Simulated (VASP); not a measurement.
# SnTe with r2SCAN: from relaxation to properties

Aim: relax SnTe, then compute properties on the relaxed cell. The steps: full relaxation (r2SCAN), second relaxation, single point with fields (r2SCAN), band structure (r2SCAN), density of states (r2SCAN), zone-centre phonons (r2SCAN) and bands along the symmetry lines (r2SCAN + SOC). Left out of this account: 1 further run (core levels: core levels are not valid at this level). The start is a cell from a database of measured crystal structures.

Method: r2SCAN; plane waves and PAW (Sn_d, Te), in the first sound run; inputs show where later runs differ, in VASP 6.6.1.

**1. Set-up**

Before any relaxation, the start is as follows. It takes space group Fm-3m (No. 225, cubic). Conventional cell: a = 6.313 Å, b = 6.313 Å, c = 6.313 Å, α = 90.00°, β = 90.00°, γ = 90.00°. Nearest to Sn lie 6 Te at 3.16 Å. Te has 6 Sn at 3.16 Å nearest. Farther neighbours and most contacts between anions are not listed.

Structure file:

```xyz
2
Lattice="0.0000 3.1565 3.1565 3.1565 0.0000 3.1565 3.1565 3.1565 0.0000" Properties=species:S:1:pos:R:3 pbc="T T T"
Sn    0.0000    0.0000    0.0000
Te    3.1565    3.1565    3.1565
```

**2. Full relaxation (r2SCAN)**

The start need not lie at this functional's minimum. ISIF = 3 frees volume, shape and positions, and EDIFFG sets the threshold on forces and stress at which the search stops. r2SCAN adds the kinetic-energy density, costs more than a GGA and is run with LASPH.

The input, INCAR:

```
SYSTEM = SnTe
PREC = Accurate
ENCUT = 400
EDIFF = 1E-06
NELM = 100
ISMEAR = 0
SIGMA = 0.05
LREAL = .FALSE.
ALGO = Normal
METAGGA = R2SCAN
LASPH = .TRUE.
NBANDS = 16
LORBIT = 11
LWAVE = .FALSE.
LCHARG = .FALSE.
KPAR = 2
IBRION = 2
NSW = 60
ISIF = 3
EDIFFG = -0.01
```

The input, POSCAR:

```
SnTe
1.0
    0.0000000000      3.1565000000      3.1565000000
    3.1565000000      0.0000000000      3.1565000000
    3.1565000000      3.1565000000      0.0000000000
Sn Te
1 1
Direct
    0.0000000000      0.0000000000      0.0000000000
    0.5000000000      0.5000000000      0.5000000000
```

The input, KPOINTS:

```
Automatic mesh
0
Gamma
6 6 6
0 0 0
```

PAW data sets: Sn_d and Te (PBE family, release 64).

Run with:

```bash
> mpirun -np 2 vasp_std
```

What it wrote:

```text
[banner, memory and clock lines left out]
running    2 mpi-ranks, on    1 nodes
 distrk:  each k-point on    1 cores,    2 groups
 distr:  one band on    1 cores,    1 groups

 POSCAR found type information on POSCAR SnTe
 POSCAR found :  2 types and       2 ions
|                                                                             |
|               ----> ADVICE to this user running VASP <----                  |
|                                                                             |
|     You enforced a specific xc type in the INCAR file but a different       |
|     [... a line on the potential file left out ...]
|     I HOPE YOU KNOW WHAT YOU ARE DOING!                                     |
|                                                                             |

 LDA part: xc-table for (None), standard interpolation
 POSCAR, INCAR and KPOINTS ok, starting setup
 FFT: planning ... GRIDC
 FFT: planning ... GRID_SOFT
 FFT: planning ... GRID
 WAVECAR not read
 entering main loop
       N       E                     dE             d eps       ncg     rms          rms(c)
DAV:   1     0.660066421181E+02    0.66007E+02   -0.84466E+03   512   0.120E+03
DAV:   2    -0.446420299539E+02   -0.11065E+03   -0.10854E+03   568   0.318E+02
DAV:   3    -0.535309450635E+02   -0.88889E+01   -0.88739E+01   656   0.830E+01
DAV:   4    -0.537590913167E+02   -0.22815E+00   -0.22810E+00   640   0.148E+01
DAV:   5    -0.537688430236E+02   -0.97517E-02   -0.97516E-02   712   0.276E+00    0.493E+00
DAV:   6    -0.506695259948E+02    0.30993E+01   -0.70209E-01   656   0.122E+01    0.339E+00
DAV:   7    -0.506696005993E+02   -0.74605E-04   -0.96262E-02   600   0.225E+00    0.105E+00
DAV:   8    -0.506725452290E+02   -0.29446E-02   -0.66844E-03   616   0.639E-01    0.464E-01
DAV:   9    -0.506726482463E+02   -0.10302E-03   -0.15226E-03   600   0.192E-01    0.179E-01
DAV:  10    -0.506727416857E+02   -0.93439E-04   -0.15136E-04   664   0.106E-01    0.522E-02
DAV:  11    -0.506727635739E+02   -0.21888E-04   -0.40153E-05   640   0.473E-02    0.216E-02
DAV:  12    -0.506727638102E+02   -0.23625E-06   -0.35119E-06   640   0.281E-02
   1 F= -.50672764E+02 E0= -.50672343E+02  d E =-.506728E+02
 curvature:   0.00 expect dE= 0.000E+00 dE for cont linesearch  0.000E+00
 trial: gam= 0.00000 g(F)=  0.601E-60 g(S)=  0.228E-01 ort = 0.000E+00 (trialstep = 0.100E+01)
 search vector abs. value=  0.228E-01
 bond charge predicted
       N       E                     dE             d eps       ncg     rms          rms(c)
DAV:   1    -0.509252584665E+02   -0.25249E+00   -0.58656E+00   616   0.377E+01    0.293E+00
DAV:   2    -0.507315860459E+02    0.19367E+00   -0.33062E-01   648   0.844E+00    0.128E+00
DAV:   3    -0.506818766907E+02    0.49709E-01   -0.15112E-01   664   0.563E+00    0.256E-01
DAV:   4    -0.506807150224E+02    0.11617E-02   -0.43995E-03   560   0.615E-01    0.131E-01
DAV:   5    -0.506802522616E+02    0.46276E-03   -0.64054E-04   664   0.214E-01    0.697E-02
DAV:   6    -0.506802265813E+02    0.25680E-04   -0.13090E-04   592   0.973E-02    0.228E-02
DAV:   7    -0.506802266259E+02   -0.44603E-07   -0.11037E-05   680   0.399E-02    0.111E-02
DAV:   8    -0.506802277198E+02   -0.10939E-05   -0.27412E-06   528   0.135E-02    0.342E-03
DAV:   9    -0.506802277008E+02    0.18967E-07   -0.46301E-07   352   0.657E-03
   2 F= -.50680228E+02 E0= -.50680199E+02  d E =-.746389E-02
 trial-energy change:   -0.007464  1 .order   -0.007695   -0.022768    0.007378
 step:   0.7466(harm=  0.7553)  dis= 0.00000  next Energy=   -50.681166 (dE=-0.840E-02)
 bond charge predicted
       N       E                     dE             d eps       ncg     rms          rms(c)
DAV:   1    -0.506969473365E+02   -0.16720E-01   -0.35752E-01   632   0.874E+00    0.750E-01
DAV:   2    -0.506843516571E+02    0.12596E-01   -0.21677E-02   640   0.220E+00    0.323E-01
DAV:   3    -0.506812477033E+02    0.31040E-02   -0.90990E-03   664   0.140E+00    0.636E-02
DAV:   4    -0.506811771201E+02    0.70583E-04   -0.27763E-04   536   0.153E-01    0.331E-02
DAV:   5    -0.506811640849E+02    0.13035E-04   -0.35463E-05   680   0.478E-02    0.196E-02
DAV:   6    -0.506811654631E+02   -0.13782E-05   -0.86260E-06   576   0.235E-02    0.457E-03
DAV:   7    -0.506811646091E+02    0.85409E-06   -0.56402E-07   344   0.892E-03
   3 F= -.50681165E+02 E0= -.50681092E+02  d E =-.840080E-02
 curvature:  -0.38 expect dE=-0.951E-07 dE for cont linesearch -0.951E-07
 trial: gam=-0.00332 g(F)=  0.255E-60 g(S)=  0.252E-06 ort = 0.758E-04 (trialstep = 0.949E+00)
 search vector abs. value=  0.103E-09
 reached required accuracy - stopping structural energy minimisation
```

It took 35 s on 2 MPI ranks of AMD EPYC 9R45, shared host; peak memory 0.31 GiB; 68 s of CPU time.

Lines that name or quote the potential files are left out of all logs, and their timing lines are given in words.

Parts of OUTCAR (step 2):

```text
ion  position               nearest neighbor table
   1  0.000  0.000  0.000-   2 3.16   2 3.16   2 3.16   2 3.16   2 3.16   2 3.16
   2  0.500  0.500  0.500-   1 3.16   1 3.16   1 3.16   1 3.16   1 3.16   1 3.16

  LATTYP: Found a face centered cubic cell.
 ALAT       =     6.3130000000

 Subroutine GETGRP returns: Found 48 space group operations
 (whereof 48 operations were pure point group operations)

The static configuration has the point symmetry O_h .

 Found     16 irreducible k-points:

   k-points           NKPTS =     16   k-points in BZ     NKDIM =     16   number of bands    NBANDS=     16

   dimension x,y,z NGX =    30 NGY =   30 NGZ =   30
   dimension x,y,z NGXF=    60 NGYF=   60 NGZF=   60

   ENCUT  =  400.0 eV  29.40 Ry    5.42 a.u.   7.28  7.28  7.28*2*pi/ulx,y,z

   NELECT =      20.0000    total number of electrons

 k-points in reciprocal lattice and weights: Automatic mesh
   0.00000000  0.00000000  0.00000000       0.005
   0.16666667  0.00000000  0.00000000       0.037
   0.33333333  0.00000000  0.00000000       0.037
   0.50000000  0.00000000  0.00000000       0.019
   0.16666667  0.16666667  0.00000000       0.028
   0.33333333  0.16666667  0.00000000       0.111
   0.50000000  0.16666667  0.00000000       0.111
  -0.33333333  0.16666667  0.00000000       0.111
  -0.16666667  0.16666667  0.00000000       0.056
[...]
-0.33333333  0.33333333  0.16666667       0.111
  -0.33333333  0.50000000  0.16666667       0.056

 average (electrostatic) potential at core
       1-106.6481       2 -93.0964

 E-fermi :   6.6406

 k-point     1 :       0.0000    0.0000    0.0000
  band No.  band energies     occupation
    ...
      6      -6.6515      2.00000
      7       1.6881      2.00000
      8       4.1910      2.00000
      9       4.1910      2.00000
     10       4.1910      2.00000
     11       9.9329      0.00000
     12       9.9330      0.00000
     13       9.9330      0.00000
     14      11.6082      0.00000
     15      11.6082      0.00000
    ...

 k-point     2 :       0.1667    0.0000    0.0000
  band No.  band energies     occupation
    ...
      6      -6.4197      2.00000
      7       0.5243      2.00000
      8       4.2417      2.00000
      9       4.2417      2.00000
     10       5.0104      2.00000
     11       8.8721      0.00000
     12       8.8721      0.00000
     13       8.9755      0.00000
     14      11.6163      0.00000
     15      12.1687      0.00000
    ...

 k-point     3 :       0.3333    0.0000    0.0000
  band No.  band energies     occupation
    ...
      6      -5.8196      2.00000
      7      -1.1812      2.00000
      8       4.4096      2.00000
      9       4.4096      2.00000
     10       5.9068      2.00000
     11       7.5002      0.00000
     12       7.5003      0.00000
     13       7.6322      0.00000
     14      12.7276      0.00000
     15      13.7090      0.00000
    ...

  Total        0.0018669      0.0018669      0.0018669     -0.0000000     -0.0000000     -0.0000000
  in kB        0.0461415      0.0461415      0.0461415     -0.0000000     -0.0000000     -0.0000000
  external PRESSURE =       0.0461415 kB  Pullay stress =       0.0000000 kB

  energy-cutoff  :      400.00
  volume of cell :       64.82
      direct lattice vectors                 reciprocal lattice vectors
     0.000000000  3.188383796  3.188383796    -0.156819264  0.156819264  0.156819264
     3.188383796  0.000000000  3.188383796     0.156819264 -0.156819264  0.156819264
     3.188383796  3.188383796  0.000000000     0.156819264  0.156819264 -0.156819264

 POSITION                                       TOTAL-FORCE (eV/Angst)
 -----------------------------------------------------------------------------------
      0.00000      0.00000      0.00000        -0.000000     -0.000000     -0.000000
      3.18838      3.18838      3.18838         0.000000      0.000000      0.000000
 -----------------------------------------------------------------------------------
    total drift:                               -0.000000      0.000000      0.000000

  FREE ENERGIE OF THE ION-ELECTRON SYSTEM (eV)
  ---------------------------------------------------
  free  energy   TOTEN  =       -50.6811646091 eV

  energy  without entropy=      -50.6810188294  energy(sigma->0) =      -50.68109172

 reached required accuracy - stopping structural energy minimisation

 total charge
# of ion       s       p       d       tot
------------------------------------------
    1        1.352   0.724   9.978  12.053
    2        1.383   2.004   0.027   3.414
--------------------------------------------------
tot          2.735   2.728  10.004  15.467

[... 3 further parts left out ...]
```

The gap is read on the k-mesh alone, so it is an upper bound where the band edges lie off the mesh. The PAW data sets were made with PBE, which is usual practice but a small mismatch for other functionals. The run keeps the 48 symmetry operations of its start, so it cannot find a distortion of lower symmetry.

Relaxation path:

| step | energy less that of the first step (eV) | largest force (eV/Å) | pressure (GPa) | volume (Å³) |
| --- | --- | --- | --- | --- |
| 1 | 0.0000 | 0.0000 | 1.43 | 62.90 |
| 2 | -0.0075 | 0.0000 | -0.44 | 65.49 |
| 3 | -0.0084 | 0.0000 | 0.00 | 64.82 |

| conventional cell, symmetrised | before | after | change |
| --- | --- | --- | --- |
| a (Å) | 6.313 | 6.377 | +1.0 % |
| b (Å) | 6.313 | 6.377 | +1.0 % |
| c (Å) | 6.313 | 6.377 | +1.0 % |
| volume (Å³/atom) | 31.45 | 32.41 | +3.1 % |

Final coordinates:

```xyz
2
Lattice="0.0000 3.1884 3.1884 3.1884 0.0000 3.1884 3.1884 3.1884 0.0000" Properties=species:S:1:pos:R:3 pbc="T T T"
Sn    0.0000    0.0000    0.0000
Te    3.1884    3.1884    3.1884
```

Numbers from this step:

| Property | Result |
| --- | --- |
| electrons | 20 |
| bands | 16 |
| irreducible k-points | 16 |
| symmetry operations | 48 |
| free energy (TOTEN) | -50.6812 eV |
| energy at zero smearing | -50.6811 eV |
| Fermi energy | 6.641 eV |
| pressure | 0.004614 GPa |
| metallic | no |
| valence top at k | 0.5, 0, 0 |
| conduction bottom at k | 0.5, 0, 0 |
| least direct gap at k | 0.5, 0, 0 |
| SCF cycles over all ionic steps | 28 |
| gap on the k-mesh | 0.1403 eV |
| least direct gap on the k-mesh | 0.1403 eV |

It ends with forces that vanish by symmetry and a pressure of 0.00 GPa. The volume lies +3.1 % from that of the database's start.

**3. Second relaxation**

The basis stayed that of the start cell while the cell moved. A rerun from the cell reached resets it; the error of the finite cutoff stays.

INCAR is that of step 2.

The input, POSCAR:

```
SnTe
1.0
    0.0000000000      3.1883837957      3.1883837957
    3.1883837957      0.0000000000      3.1883837957
    3.1883837957      3.1883837957      0.0000000000
Sn Te
1 1
Direct
    0.0000000000      0.0000000000      0.0000000000
    0.5000000000      0.5000000000      0.5000000000
```

KPOINTS is that of step 2.

Run with:

```bash
> mpirun -np 2 vasp_std
```

What it wrote:

```text
[banner, memory and clock lines left out]
running    2 mpi-ranks, on    1 nodes
 distrk:  each k-point on    1 cores,    2 groups
 distr:  one band on    1 cores,    1 groups

 POSCAR found type information on POSCAR SnTe
 POSCAR found :  2 types and       2 ions
 [... a notice as in an earlier step ...]

 LDA part: xc-table for (None), standard interpolation
 POSCAR, INCAR and KPOINTS ok, starting setup
 FFT: planning ... GRIDC
 FFT: planning ... GRID_SOFT
 FFT: planning ... GRID
 WAVECAR not read
 entering main loop
       N       E                     dE             d eps       ncg     rms          rms(c)
DAV:   1     0.739262111107E+02    0.73926E+02   -0.86956E+03   528   0.125E+03
DAV:   2    -0.434848787538E+02   -0.11741E+03   -0.11449E+03   576   0.335E+02
DAV:   3    -0.535171297491E+02   -0.10032E+02   -0.99267E+01   632   0.875E+01
DAV:   4    -0.537855708174E+02   -0.26844E+00   -0.26841E+00   624   0.158E+01
DAV:   5    -0.537977630222E+02   -0.12192E-01   -0.12192E-01   784   0.308E+00    0.452E+00
DAV:   6    -0.506785010242E+02    0.31193E+01   -0.72145E-01   656   0.123E+01    0.316E+00
DAV:   7    -0.506780489246E+02    0.45210E-03   -0.10338E-01   624   0.225E+00    0.101E+00
DAV:   8    -0.506814265925E+02   -0.33777E-02   -0.73971E-03   616   0.680E-01    0.489E-01
DAV:   9    -0.506818515687E+02   -0.42498E-03   -0.13777E-03   608   0.195E-01    0.166E-01
DAV:  10    -0.506819456246E+02   -0.94056E-04   -0.14065E-04   696   0.107E-01    0.564E-02
DAV:  11    -0.506819707860E+02   -0.25161E-04   -0.54463E-05   664   0.642E-02    0.301E-02
DAV:  12    -0.506819703036E+02    0.48247E-06   -0.52836E-06   640   0.346E-02
   1 F= -.50681970E+02 E0= -.50681898E+02  d E =-.506820E+02
 curvature:   0.00 expect dE= 0.000E+00 dE for cont linesearch  0.000E+00
 trial: gam= 0.00000 g(F)=  0.257E-60 g(S)=  0.475E-04 ort = 0.000E+00 (trialstep = 0.100E+01)
 search vector abs. value=  0.475E-04
 bond charge predicted
       N       E                     dE             d eps       ncg     rms          rms(c)
DAV:   1    -0.506824758328E+02   -0.50505E-03   -0.11790E-02   648   0.161E+00    0.135E-01
DAV:   2    -0.506820668558E+02    0.40898E-03   -0.70159E-04   632   0.395E-01    0.587E-02
DAV:   3    -0.506819625109E+02    0.10434E-03   -0.30556E-04   672   0.256E-01    0.114E-02
DAV:   4    -0.506819580495E+02    0.44615E-05   -0.93102E-06   568   0.287E-02    0.583E-03
DAV:   5    -0.506819559972E+02    0.20523E-05   -0.10358E-06   472   0.885E-03    0.305E-03
DAV:   6    -0.506819555404E+02    0.45675E-06   -0.35035E-07   312   0.489E-03
   2 F= -.50681956E+02 E0= -.50681894E+02  d E =0.147631E-04
 trial-energy change:    0.000015  1 .order   -0.000003   -0.000048    0.000042
 step:   0.2889(harm=  0.5318)  dis= 0.00000  next Energy=   -50.681977 (dE=-0.644E-05)
 bond charge predicted
       N       E                     dE             d eps       ncg     rms          rms(c)
DAV:   1    -0.506822352922E+02   -0.27930E-03   -0.60498E-03   632   0.115E+00    0.972E-02
DAV:   2    -0.506820235460E+02    0.21175E-03   -0.36289E-04   640   0.284E-01    0.421E-02
DAV:   3    -0.506819718417E+02    0.51704E-04   -0.15489E-04   664   0.183E-01    0.815E-03
DAV:   4    -0.506819718501E+02   -0.83310E-08   -0.47272E-06   560   0.203E-02
   3 F= -.50681972E+02 E0= -.50681903E+02  d E =-.154652E-05
 curvature:  -0.19 expect dE=-0.247E-05 dE for cont linesearch -0.247E-05
 trial: gam=-0.24969 g(F)=  0.435E-60 g(S)=  0.127E-04 ort = 0.246E-04 (trialstep = 0.858E+00)
 search vector abs. value=  0.341E-05
 reached required accuracy - stopping structural energy minimisation
```

Wall time 29 s (2 MPI ranks); peak memory 0.3 GiB.

Parts of OUTCAR (step 3):

```text
  LATTYP: Found a face centered cubic cell.
 ALAT       =     6.3767675914

The static configuration has the point symmetry O_h .

 Found     16 irreducible k-points:

   ENCUT  =  400.0 eV  29.40 Ry    5.42 a.u.   7.35  7.35  7.35*2*pi/ulx,y,z

   NELECT =      20.0000    total number of electrons

 E-fermi :   6.6332

 k-point     1 :       0.0000    0.0000    0.0000
  band No.  band energies     occupation
    ...
      6      -6.6544      2.00000
      7       1.6788      2.00000
      8       4.1855      2.00000
      9       4.1855      2.00000
     10       4.1855      2.00000
     11       9.9247      0.00000
     12       9.9249      0.00000
     13       9.9249      0.00000
     14      11.6025      0.00000
     15      11.6025      0.00000
    ...

 k-point     2 :       0.1667    0.0000    0.0000
  band No.  band energies     occupation
    ...
      6      -6.4227      2.00000
      7       0.5173      2.00000
      8       4.2363      2.00000
      9       4.2363      2.00000
     10       5.0032      2.00000
     11       8.8649      0.00000
     12       8.8650      0.00000
     13       8.9679      0.00000
     14      11.6104      0.00000
     15      12.1628      0.00000
    ...

  Total        0.0132622      0.0132622      0.0132622      0.0000000      0.0000000      0.0000000
  in kB        0.3276065      0.3276065      0.3276065      0.0000000      0.0000000      0.0000000
  external PRESSURE =       0.3276065 kB  Pullay stress =       0.0000000 kB

  energy-cutoff  :      400.00
  volume of cell :       64.86
      direct lattice vectors                 reciprocal lattice vectors
     0.000000000  3.188953143  3.188953143    -0.156791266  0.156791266  0.156791266
     3.188953143 -0.000000000  3.188953143     0.156791266 -0.156791266  0.156791266
     3.188953143  3.188953143 -0.000000000     0.156791266  0.156791266 -0.156791266

 POSITION                                       TOTAL-FORCE (eV/Angst)
 -----------------------------------------------------------------------------------
      0.00000      0.00000     -0.00000        -0.000000     -0.000000     -0.000000
      3.18895      3.18895      3.18895         0.000000      0.000000      0.000000
 -----------------------------------------------------------------------------------
    total drift:                                0.000000      0.000000      0.000000

  FREE ENERGIE OF THE ION-ELECTRON SYSTEM (eV)
  ---------------------------------------------------
  free  energy   TOTEN  =       -50.6819718501 eV

  energy  without entropy=      -50.6818335561  energy(sigma->0) =      -50.68190270

 total charge
# of ion       s       p       d       tot
------------------------------------------
    1        1.352   0.724   9.978  12.053
    2        1.383   2.004   0.027   3.414
--------------------------------------------------
tot          2.735   2.727  10.004  15.467

[... 5 parts as in an earlier step ...]

[... 6 further parts left out ...]
```

Little changed from the start: no atom moved by 0.005 Å and no cell edge by 0.1 %.

This step gave:

| Item | Value |
| --- | --- |
| free energy (TOTEN) | -50.6820 eV |
| energy at zero smearing | -50.6819 eV |
| Fermi energy | 6.633 eV |
| pressure | 0.03276 GPa |
| SCF cycles over all ionic steps | 22 |
| gap on the k-mesh | 0.1422 eV |
| least direct gap on the k-mesh | 0.1422 eV |

It ends with forces that vanish by symmetry and a pressure of 0.03 GPa. The volume moved by only 0.05 %, so the volume is settled.

(Part 1 of 4 ends here.)

[Lines on the potential files, build, host, timing and source positions are cut from VASP's logs without a mark.]

[Logs are printed without paths, hosts, clocks, repeated set-up lines and the standing remarks that a program may print on its own settings, such as how far it seeks lower states.]

[Hosts, paths, dates, database ids (printed as entryN), source tags and the programs' standing remarks are cut or masked in the printed files.]

[A measured line is paired with the nearest computed mode of its activity, which favours agreement.]

[In band tables of VASP the shares of atoms and orbitals are scaled to a sum of 1 inside the atoms' spheres.]
